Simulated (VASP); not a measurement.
**RhN (zincblende type (invented)): single point with LDA**

The system is RhN (zincblende type (invented)).

```xyz
2
Lattice="0.0000 2.2556 2.2556 2.2556 0.0000 2.2556 2.2556 2.2556 0.0000" Properties=species:S:1:pos:R:3 pbc="T T T"
Rh    0.0000    0.0000    0.0000
N     3.3834    3.3834    3.3834
```

| Property | Result |
| --- | --- |
| Program | VASP 6.6.1 |
| Task | single point |
| Functional | LDA |
| Potentials or basis | VASP PAW LDA potentials, release 64 (Rh_pv, N) |
| Cutoff | 520 eV |
| k mesh | 16 × 16 × 16 |
| Occupations | gaussian, width 0.1 eV |
| Spin | no spin polarisation |
| Dipole correction | no |
| Further INCAR settings | ALGO = Normal; EDIFF = 1e-06; NBANDS = 17 |

```json
{
  "Pressure": "0.8 GPa",
  "Band gap on the k mesh": "zero (band 10 reaches 11.91 eV, above the bottom of band 11 at 8.85 eV)"
}
```

Levels at points of the mesh, in eV from the Fermi level:
```csv
k point,band 7,band 8,band 9,band 10,band 11,band 12,band 13,band 14
"(0.00, 0.00, 0.00)",-7.72,-2.96,-2.96,1.17,3.36,3.36,3.36,14.27
"(0.50, 0.00, 0.00)",-7.01,-2.52,-2.52,-1.95,1.59,1.59,6.10,8.49
"(0.50, 0.50, 0.00)",-5.40,-3.71,-2.10,-0.85,-0.59,-0.59,8.03,11.10
```

Run time: 24 s on 1 thread of AMD EPYC 9R45 96-Core Processor (Zen 5) (shared host), peak memory 0.14 GiB.
